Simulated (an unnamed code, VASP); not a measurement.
**Cross-check of AlP between VASP and the unnamed code**

Aim: how closely do two programs agree when they are given the same cell, functional and k mesh? Of the first pair: The structure shown is the end of the unnamed-code relaxation below.

Calculated with the unnamed code; plane waves, with VASP 6.6.1 beside it; PBE.

## Step 1: The starting structure

The cell holds 2 atoms: 1 Al and 1 P. Cell: a = 3.939 Å, b = 3.939 Å, c = 24.400 Å, α = 90.0°, β = 90.0°, γ = 120.0°. Vacuum lies along c.

## Step 2: unnamed code: relaxation, PBE

The unnamed code runs on its PAW soft_1 files.

This run makes the geometry at which the two programs are then compared.

Contents of input.yaml:

```yaml
crystal:
  lattice:
    - [3.9392679771, 0.0, 0.0]
    - [-1.9696339886, 3.4115061405, 0.0]
    - [0.0, 0.0, 24.4]
  atoms:
    - { symbol: Al, position: [0.3333333333, 0.6666666667, 0.4098436716] }
    - { symbol: P, position: [0.6666666667, 0.3333333333, 0.4098284596] }
  periodic: [true, true, false]
kpoints:
  mp_grid: { grid: [9, 9, 1] }
hamiltonian:
  xc: pbe
  pseudopotentials: { kind: paw, paw: { folder: soft_1 } }
scf:
  occupations: { method: fixed }
output:
  forces: true
  stress: true
  eigenvalues: true
  write_density: true
  write_potential: true
  elf: true
  volumetric_format: npy
relax:
  adjacent_minimum: "off"
  f_tol: 0.001
  max_steps: 60
  cell: { stress_2d_tol: 0.002 }
```

The run is started by

```sh
> dft run input.yaml --threads 4 --pin off --max-ram 16384MiB --backend cpu --events-out ev --progress --plain --runs-dir out
```

Numbers of over 12 decimals in the logs are rounded to 6 here.

What it wrote:

```text
Warning: the atoms were moved onto the symmetric positions of the space group found under crystal.symmetry.tolerance 1.0e-5 (fractional; no operation is sought that the atoms, as they stand in a round, miss by more than twice it, and no atom is moved by as much as it), and the run uses the moved positions. Before a round's move an operation carried an atom to 3.71e-4 Å from where it should land, the largest such dist [...]
Engine: dft, aarch64-unknown-linux-gnu
Pseudopotentials: kind: paw
Pseudopotential: Al, paw, valence charge 3, recommended cutoff 420 eV (normal), soft_1/Al.paw
Pseudopotential: P, paw, valence charge 5, recommended cutoff 420 eV (normal), soft_1/P.paw
Functional definition: PBE
  parameter kappa = 0.804
  parameter beta = 0.066725
  exchange = pbe_x(kappa = kappa, mu = beta*pi^2/3)
  correlation = pbe_c(beta = beta)
Crystal: 2 atoms, lattice volume = 327.908 Å³
Basis set: ecut = 420 eV, 6513 PW (Γ), exchange–correlation on 54×54×360 points (8 copies of the dense FFT grid, shifted against one another)
Bands: 8, of which v1, the nominal top of the filled ones, is band 4 counted from 1 (3 counted from 0)
Symmetry: 12 space group operations
Space group: P-6m2 (ITA 187), of the structure as read, at distance tolerance 6.9e-5 Å
k-points: 12 of 81 (time reversal used)
Non-local potential: Al, projectors of the file, l = 0: 2, l = 1: 2, l = 2: 1
Non-local potential: P, projectors of the file, l = 0: 2, l = 1: 2, l = 2: 1
PAW form: soft (Blöchl's): semilocal exchange-correlation on the pseudo side does not see the compensation charge
PAW one-centre angular grid: Al, 110 points (default); XC on 64 Gauss nodes
PAW one-centre angular grid: P, 110 points (default); XC on 64 Gauss nodes
Initial density: superposition of atomic densities (neutral atoms: chi_scale 0, normalization atom)
Initial wavefunctions: pseudopotential atomic-orbital guess
Functional: x = pbe(κ = 0.804, μ = 0.219515), c = pbe(β = 0.066725)
SCF iter   1: F=—  HF=-1294.065373 eV  |F-HF|=—  |Δ(HF+E_count)|=         —  Δρ=1.91e-2  dr2=2.22e0  ethr=3.10e-3  ⟨swp⟩=7.7  Hψ=909  notcnv=0  defer=22
preconditioner: auto → none  [insulator: Δε(μ)=2.753 eV  Ē_g=9.572 eV  n_scr=10 (ndim 8)  ℏωp=5.8 eV  f_vac=0.746  ε∞_Penn≈1.4]
SCF iter   2: F=—  HF=-1293.433646 eV  |F-HF|=—  |Δ(HF+E_count)|=   6.32e-1  Δρ=7.62e-3  dr2=1.52e-1  ethr=3.10e-3  ⟨swp⟩=4.5  Hψ=359  notcnv=0  defer=22
SCF iter   3: F=—  HF=-1293.401604 eV  |F-HF|=—  |Δ(HF+E_count)|=   3.20e-2  Δρ=3.30e-3  dr2=3.01e-2  ethr=1.91e-3  ⟨swp⟩=2.7  Hψ=160  notcnv=0  defer=24
SCF iter   4: F=—  HF=-1293.398134 eV  |F-HF|=—  |Δ(HF+E_count)|=   3.47e-3  Δρ=1.03e-3  dr2=2.86e-3  ethr=3.76e-4  ⟨swp⟩=2.7  Hψ=153  notcnv=0  defer=24
SCF iter   5: F=—  HF=-1293.397979 eV  |F-HF|=—  |Δ(HF+E_count)|=   1.55e-4  Δρ=1.37e-4  dr2=4.94e-5  ethr=3.58e-5  ⟨swp⟩=3.3  Hψ=174  notcnv=0  defer=24
SCF iter   6: F=—  HF=-1293.397942 eV  |F-HF|=—  |Δ(HF+E_count)|=   3.65e-5  Δρ=3.31e-5  dr2=6.01e-6  ethr=6.18e-7  ⟨swp⟩=3.3  Hψ=207  notcnv=0  defer=24
iter 7 did not close the SCF: its close was put off until two iterations running show no level that it waits for move by more than its bar (scf_convergence_deferred on its scf_iter line)
SCF iter   7: F=-1293.397941 eV  HF=-1293.397941 eV  |F-HF|=2.15e-8  |Δ(HF+E_count)|=   1.89e-6  Δρ=3.04e-6  dr2=4.18e-8  ethr=1.25e-9  ⟨swp⟩=22.7  Hψ=1547  notcnv=0
SCF iter   8: F=-1293.397941 eV  HF=-1293.397941 eV  |F-HF|=1.89e-10  |Δ(HF+E_count)|=   9.76e-9  Δρ=3.93e-7  dr2=6.72e-10  ethr=5.22e-10  ⟨swp⟩=9.3  Hψ=662  notcnv=0
SCF 1 converged in 8 iterations: F = -1293.397941 eV  dr2 = 6.72e-10
  greatest PAW one-centre occupation: 0.770 electrons in one spin orbital (limit 2), on the P atom at site 1 (counted from 0), in its partial waves of l = 0
relax step   1: F+E_penalty+E_count = -1293.39794052 eV  Δ(F+E_penalty+E_count) = +0.000e0 eV  max|allowed force component| = 9.252e-17 eV/Å  Δτ_max = 0.0000 Å  P = -0.003 N/m  Ω = 327.908 Å³  fix = [c, alpha, beta]  reactions: c +0.000 N/m  (8 SCF iters, dr2 threshold 1.00e-7 eV, accepted)
[...]
relax step   2: F+E_penalty+E_count = -1293.39794072 eV  Δ(F+E_penalty+E_count) = -1.958e-7 eV  max|allowed force component| = 1.388e-16 eV/Å  Δτ_max = 0.0000 Å  P = -0.001 N/m  Ω = 327.896 Å³  energy of the carried Pulay correction = +1.219e-7 eV  fix = [c, alpha, beta]  reactions: c +0.000 N/m  (4 SCF iters, dr2 threshold 2.96e-11 eV, accepted)
[...]
relax step   3: F+E_penalty+E_count = -1293.39794072 eV  Δ(F+E_penalty+E_count) = -3.638e-12 eV  max|allowed force component| = 1.480e-16 eV/Å  Δτ_max = 0.0000 Å  P = -0.001 N/m  Ω = 327.896 Å³  fix = [c, alpha, beta]  reactions: c +0.000 N/m  stress off target by 1.43e-3 N/m on what of the cell is left free  SCF on the basis re-selected at this cell (its energy is not comparable with the rows above)  (10 SCF iters)
basis re-selected at this cell: Δ(F+E_penalty+E_count) = -3.638e-12 eV, ΔP = +0.000 N/m vs the last step (what re-selecting the basis moved, of the pressure what is left beyond the Pulay correction that the steps carried, after the strain that the cell walked since its last selection, with what the two solves' SCF thresholds leave and, on support functions, any second-order correction that the steps lacked; it is no  [...]
SCF converged after 10 iterations
Free energy (F): -1293.397941 eV
Harris-Foulkes:  -1293.397941 eV  (|F-HF|=9.09e-13)
Internal energy: -1293.397941 eV  (E = F + TS)
E sigma→0 (E₀):  -1293.397941 eV
Fermi energy:    -5.350941 eV
--- Per-component energies (eV) ---
  E_band       = -76.276021
  E_kinetic    = 89.752369
  E_local      = -2404.075269  (includes V_loc(G=0)·N_el)
  E_nonlocal   = 42.696546
  E_hartree    = 1147.501387
  E_xc         = -109.352968
  E_vxc        = -88.367442  (∫ρ·V_xc dr)
  E_paw        = -1027.733943  (= ΣΔE_a)
  E_vpaw       = -11.284996  (= ΣTr[D̂ρ^β])
  E_aug_tail   = -0.000002  (compensation charges beyond the density's cutoff)
  E_ewald      = 967.813940
  E_smearing   = -0.000000  (= −TS)
  E_closure    = -0.000000  (closes the sum)
  Σ components = -1293.397941   (vs F -1293.397941, Δ=0.00e0)
--- Forces (eV/Å), atoms counted from 1 ---
  atom   1  Al     0.00000000    -0.00000000     0.00000000
  atom   2  P      0.00000000     0.00000000     0.00000000
  max |Σ_I F_I| component: 7.40e-17 eV/Å
--- 2D stress c σ (N/m, compression-positive) ---
       -0.001431       0.000000       0.000000
        0.000000      -0.001431       0.000000
        0.000000       0.000000       0.000000
  P = ½ c Tr σ = -0.0014 N/m
--- Band table (eV; the first three rows and the last of 12) ---
  k-point 0: bands = ["-15.9340", "-7.2352", "-6.3046", "-6.3046", "-3.0323", "-0.9340", "-0.8065", "-0.8065"]
  k-point 1: bands = ["-15.8247", "-7.1143", "-7.0700", "-6.4577", "-2.4782", "-1.0037 (-1.0037°)", "-0.5935", "-0.3825"]
  k-point 2: bands = ["-15.5148", "-8.4350", "-6.7886", "-6.7644", "-2.3326", "-0.7637 (-0.7638°)", "-0.5318", "0.4999"]
  k-point 11: bands = ["-14.4251", "-10.4063", "-8.8343", "-5.3509", "-2.6973", "0.0503", "0.5108", "0.9618"]
  ° read free of the cell's end (the report's vacuum.weakly_bound_levels)
--- Relaxed structure (2 steps of the walk, 2 accepted, 1 SCFs on fresh bases) ---
  F+E_penalty+E_count = -1293.39794072 eV   max|allowed force component| = 1.480e-16 eV/Å   (the final SCF, on the basis selected at the relaxed cell)
  cell:  # Å, volume = 327.8957 Å³
    - [3.939196, 2.8866979772986864e-11, 0.0]
    - [-1.969598, 3.411444, 0.0]
    - [0.0, 0.0, 24.4]
  atoms:
    - { symbol: Al, position: [0.333333, 0.666667, 0.409836] }
    - { symbol: P, position: [0.666667, 0.333333, 0.409836] }
```

The job ended after 3.9 s (4 threads of Arm Neoverse V2, shared host; peak memory 0.5 GiB).

## Step 3: VASP: single point, PBE, relaxed cell, pair 1

The same cell, functional and mesh now go to VASP, with its own data sets.

Lines of VASP's logs that name or quote its potential files are left out.

Contents of INCAR:

```
SYSTEM = AlP
PREC = Accurate
ENCUT = 400
EDIFF = 1E-06
NELM = 120
ISMEAR = 0
SIGMA = 0.01
LREAL = .FALSE.
ALGO = Normal
GGA = PE
NBANDS = 10
LORBIT = 11
LWAVE = .FALSE.
LCHARG = .FALSE.
ISIF = 2
LDIPOL = .TRUE.
IDIPOL = 3
DIPOL = 0.5 0.5 0.41
LVHAR = .TRUE.
LASPH = .TRUE.
GGA_COMPAT = .FALSE.
EFERMI = MIDGAP
NELMDL = -8
KPAR = 2
```

Contents of POSCAR:

```
AlP
1.0
    3.9391964368      0.0000000000      0.0000000000
   -1.9695982184      3.4114441847      0.0000000000
    0.0000000000      0.0000000000     24.4000000000
Al P
1 1
Direct
    0.3333333333      0.6666666667      0.4098360656
    0.6666666667      0.3333333333      0.4098360656
```

Contents of KPOINTS:

```
Automatic mesh
0
Gamma
9 9 1
0 0 0
```

The projector-augmented-wave data sets are Al and P (PBE family, release 64).

The run is started by

```sh
> mpirun -np 2 vasp_std
```

What it wrote:

```text
[banner, memory and clock lines left out]
running    2 mpi-ranks, on    1 nodes
 distrk:  each k-point on    1 cores,    2 groups
 distr:  one band on    1 cores,    1 groups

 POSCAR found type information on POSCAR AlP
 POSCAR found :  2 types and       2 ions
 LDA part: xc-table for (Slater+PW92), standard interpolation
 POSCAR, INCAR and KPOINTS ok, starting setup
 FFT: planning ... GRIDC
 FFT: planning ... GRID_SOFT
 FFT: planning ... GRID
 WAVECAR not read
 entering main loop
       N       E                     dE             d eps       ncg     rms          rms(c)
DAV:   1     0.386830344279E+02    0.38683E+02   -0.18859E+03   240   0.389E+02
DAV:   2    -0.502323664897E+01   -0.43706E+02   -0.39577E+02   356   0.751E+01
DAV:   3    -0.987983468091E+01   -0.48566E+01   -0.48470E+01   316   0.313E+01
DAV:   4    -0.100033161771E+02   -0.12348E+00   -0.12346E+00   388   0.616E+00
DAV:   5    -0.100038341295E+02   -0.51795E-03   -0.51791E-03   352   0.440E-01
DAV:   6    -0.100038399855E+02   -0.58560E-05   -0.58560E-05   372   0.447E-02
DAV:   7    -0.100038400842E+02   -0.98667E-07   -0.98716E-07   392   0.546E-03
DAV:   8    -0.100038400862E+02   -0.20115E-08   -0.19657E-08   370   0.647E-04    0.462E+00
DAV:   9    -0.942417007239E+01    0.57967E+00   -0.14284E+00   302   0.428E+00    0.287E+00
DAV:  10    -0.934125299582E+01    0.82917E-01   -0.42235E-01   342   0.252E+00    0.149E+00
DAV:  11    -0.933117113613E+01    0.10082E-01   -0.49225E-02   374   0.100E+00    0.474E-01
DAV:  12    -0.933117651604E+01   -0.53799E-05   -0.37264E-03   328   0.278E-01    0.145E-01
DAV:  13    -0.932967495553E+01    0.15016E-02   -0.17120E-03   360   0.168E-01    0.556E-02
DAV:  14    -0.932973015191E+01   -0.55196E-04   -0.11327E-04   308   0.464E-02    0.275E-02
DAV:  15    -0.933005609974E+01   -0.32595E-03   -0.72798E-04   302   0.101E-01    0.221E-02
DAV:  16    -0.933040066102E+01   -0.34456E-03   -0.64609E-05   314   0.374E-02    0.117E-02
DAV:  17    -0.933079568732E+01   -0.39503E-03   -0.51954E-05   292   0.262E-02    0.723E-03
DAV:  18    -0.933088408890E+01   -0.88402E-04   -0.23205E-06   352   0.556E-03    0.433E-03
DAV:  19    -0.933111159860E+01   -0.22751E-03   -0.26630E-05   294   0.143E-02    0.211E-03
DAV:  20    -0.933112551576E+01   -0.13917E-04   -0.22581E-07   396   0.181E-03    0.188E-03
DAV:  21    -0.933116014838E+01   -0.34633E-04   -0.21665E-06   316   0.395E-03    0.956E-04
DAV:  22    -0.933116331572E+01   -0.31673E-05   -0.51009E-08   368   0.800E-04    0.308E-04
DAV:  23    -0.933116603445E+01   -0.27187E-05   -0.83732E-08   310   0.859E-04    0.230E-04
DAV:  24    -0.933116620164E+01   -0.16719E-06   -0.22520E-09   346   0.184E-04
   1 F= -.93311662E+01 E0= -.93311662E+01  d E =0.000000E+00
```

OUTCAR, selected parts (step 3):

```text
ion  position               nearest neighbor table
   1  0.333  0.667  0.410-   2 2.27   2 2.27   2 2.27
   2  0.667  0.333  0.410-   1 2.27   1 2.27   1 2.27

  LATTYP: Found a hexagonal cell.
 ALAT       =     3.9391964368
 C/A-ratio  =     6.1941566996

 Subroutine GETGRP returns: Found 12 space group operations
 (whereof  6 operations were pure point group operations)

The static configuration has the point symmetry C_3v.
 The point group associated with its full space group is D_3h.

 Found     12 irreducible k-points:

   k-points           NKPTS =     12   k-points in BZ     NKDIM =     12   number of bands    NBANDS=     10

   dimension x,y,z NGX =    28 NGY =   28 NGZ =  160
   dimension x,y,z NGXF=    56 NGYF=   56 NGZF=  320

   ENCUT  =  400.0 eV  29.40 Ry    5.42 a.u.   6.42  6.42 39.79*2*pi/ulx,y,z

   NELECT =       8.0000    total number of electrons

 k-points in reciprocal lattice and weights: Automatic mesh
   0.00000000  0.00000000  0.00000000       0.012
   0.11111111 -0.00000000  0.00000000       0.074
   0.22222222 -0.00000000  0.00000000       0.074
   0.33333333 -0.00000000  0.00000000       0.074
   0.44444444 -0.00000000  0.00000000       0.074
   0.11111111  0.11111111  0.00000000       0.074
   0.22222222  0.11111111  0.00000000       0.148
   0.33333333  0.11111111  0.00000000       0.148
   0.44444444  0.11111111  0.00000000       0.074
   0.22222222  0.22222222  0.00000000       0.074
   0.33333333  0.22222222  0.00000000       0.148
   0.33333333  0.33333333  0.00000000       0.025

 dipolmoment           0.000000      0.000000      0.000000 electrons x Angstroem

 average (electrostatic) potential at core
       1 -84.1840       2 -91.2465

 E-fermi :  -2.9432

 k-point     1 :       0.0000    0.0000    0.0000
  band No.  band energies     occupation
      1     -14.6861      2.00000
      2      -5.9897      2.00000
      3      -5.0471      2.00000
      4      -5.0471      2.00000
      5      -1.7814      0.00000
      6       0.3180      0.00000
      7       0.4526      0.00000
      8       0.4526      0.00000
      9       0.9303      0.00000
    ...

 k-point     2 :       0.1111   -0.0000    0.0000
  band No.  band energies     occupation
      1     -14.5766      2.00000
      2      -5.8688      2.00000
      3      -5.8144      2.00000
      4      -5.2009      2.00000
      5      -1.2260      0.00000
      6       0.2528      0.00000
      7       0.6606      0.00000
      8       0.8787      0.00000
      9       1.0247      0.00000
    ...

 k-point     3 :       0.2222   -0.0000    0.0000
  band No.  band energies     occupation
      1     -14.2663      2.00000
      2      -7.1814      2.00000
      3      -5.5329      2.00000
      4      -5.5188      2.00000
      5      -1.0798      0.00000
      6       0.4912      0.00000
      7       0.7167      0.00000
      8       1.7402      0.00000
      9       1.8383      0.00000
    ...

  Total       -0.0240049     -0.0240049     -0.0039711      0.0000000      0.0000000     -0.0000000
  in kB       -0.1172937     -0.1172937     -0.0194037      0.0000000      0.0000000     -0.0000000
  external PRESSURE =      -0.0846637 kB  Pullay stress =       0.0000000 kB

  energy-cutoff  :      400.00
  volume of cell :      327.90
      direct lattice vectors                 reciprocal lattice vectors
     3.939196437  0.000000000  0.000000000     0.253858881  0.146565493  0.000000000
    -1.969598218  3.411444185  0.000000000     0.000000000  0.293130987  0.000000000
     0.000000000  0.000000000 24.400000000     0.000000000  0.000000000  0.040983607

 POSITION                                       TOTAL-FORCE (eV/Angst)
 -----------------------------------------------------------------------------------
     -0.00000      2.27430     10.00000         0.000000      0.000000     -0.000000
      1.96960      1.13715     10.00000        -0.000000     -0.000000      0.000000
 -----------------------------------------------------------------------------------
    total drift:                               -0.000000      0.000000     -0.000001

  FREE ENERGIE OF THE ION-ELECTRON SYSTEM (eV)
  ---------------------------------------------------
  free  energy   TOTEN  =        -9.3311662016 eV

  energy  without entropy=       -9.3311662016  energy(sigma->0) =       -9.33116620

 vacuum level on the upper side and lower side of the slab         1.250         1.250

 total charge
# of ion       s       p       d       tot
------------------------------------------
    1        0.413   0.371   0.000   0.784
    2        1.004   1.591   0.000   2.595
--------------------------------------------------
tot          1.417   1.962   0.000   3.379

[... 3 further parts left out ...]
```

The run ends at a pressure of -0.01 GPa.

## Step 4: Side by side

Known differences besides the potentials themselves: fixed occupations in the unnamed code, narrow Gaussian smearing in VASP; the unnamed code cuts the interaction across the vacuum, VASP repeats the sheet with a dipole correction (LDIPOL); the cutoff is 420 eV in the unnamed code and 400 eV in VASP. Total energies have different zeros and are not compared.

Compared:

```csv
quantity,unnamed code,VASP,difference
gap on the k mesh (eV),2.319,2.324,-0.005
```

A gap on the mesh is an upper bound, since the band edges may lie between its points. Where the cell holds vacuum, a pressure given here is an average over it and none of the material.

## Step 5: unnamed code: relaxation, PBE

The two programs are compared at the cell with which this relaxation starts, whose forces are those of its first step.

The structure compared here is the start of the unnamed-code relaxation; VASP solves that cell, so the two are compared at the walk's first step.

input.yaml, the sections that differ from step 2:

```yaml
crystal:
  lattice:
    - [3.94, 0.0, 0.0]
    - [-1.97, 3.41214, 0.0]
    - [0.0, 0.0, 20.0]
  atoms:
    - { symbol: Al, position: [0.333333, 0.666667, 0.5075] }
    - { symbol: P, position: [0.666667, 0.333333, 0.4925] }
  periodic: [true, true, false]
scf:
  occupations: { method: gaussian, width: 0.02 }
relax:
  adjacent_minimum: "off"
  f_tol: 0.005
  max_steps: 80
  cell: { stress_2d_tol: 0.02 }
# kpoints, hamiltonian, output: as in step 2
```

The run is started by

```sh
> dft run input.yaml --threads 4 --pin off --max-ram 16384MiB --backend cpu --events-out ev --progress --plain --runs-dir out
```

What it wrote:

```text
[...]
--- Band table (eV; the first three rows and the last of 12) ---
[...]
° read free of the cell's end (the report's vacuum.weakly_bound_levels)
--- Relaxed structure (6 steps of the walk, 6 accepted, 1 SCFs on fresh bases) ---
[...]
cell:  # Å, volume = 327.9076 Å³
    - [3.939268, 0, 0]
    - [-1.969634, 3.411506, 0]
    - [0, 0, 24.4]
  atoms:
    - { symbol: Al, position: [0.333333, 0.666667, 0.409844] }
    - { symbol: P, position: [0.666667, 0.333333, 0.409828] }
[key lines of the parts left out:]
SCF converged after 9 iterations
Free energy (F): -1293.397941 eV
Fermi energy:    -4.191773 eV
P = ½ c Tr σ = -0.0034 N/m
```

It took 8.7 s on 4 threads of Arm Neoverse V2, shared host; peak memory 0.51 GiB.

(Continued in part 2 of 2.)

[Lines on the potential files, build, host, timing and source positions are cut from VASP's logs without a mark.]

[Logs are printed without paths, hosts, clocks, repeated set-up lines and the standing remarks that a program may print on its own settings, such as how far it seeks lower states.]

[Hosts, paths, dates, database ids (printed as entryN), source tags and the programs' standing remarks are cut or masked in the printed files.]

[VASP runs that did not converge can be left out without a line of their own.]
